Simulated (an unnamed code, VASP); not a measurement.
## Two plane-wave programs on SiBi

```
Bi Si
1.0
     0.00000    2.92369    2.92369
     2.92369    0.00000    2.92369
     2.92369    2.92369    0.00000
Bi Si
1 1
Direct
  0.00000 0.00000 0.00000
  0.50000 0.50000 0.50000
```

The cell was built by a generator and needn't be a form met in nature.

Alike in both runs: task single point; functional HSE06; k mesh 3 × 3 × 3; occupations fermi-dirac, width 0.128 eV; no spin polarisation.

```csv
,VASP,unnamed code
version,VASP 6.6.1,unnamed code
potentials or method,"VASP PAW PBE potentials, release 64 (Bi_d, Si)",PAW plane waves
plane-wave cutoff (eV),520,420
valence electrons in the cell,19,19
```

The unnamed code gave:

| Quantity | Value |
| --- | --- |
| pressure (GPa) | -0.2 |

**Question.** Estimate VASP's values.

**Answer.** Pressure (GPa): -0.3.

The unnamed code warned: «filled_band_counts_differ_across_k_points».

Caveats: the k mesh is coarse (spacing up to 0.62 Å⁻¹), so the values aren't converged, least of all with exact exchange; the PAW data sets were made with another functional, which shifts forces and pressure a little (VASP).
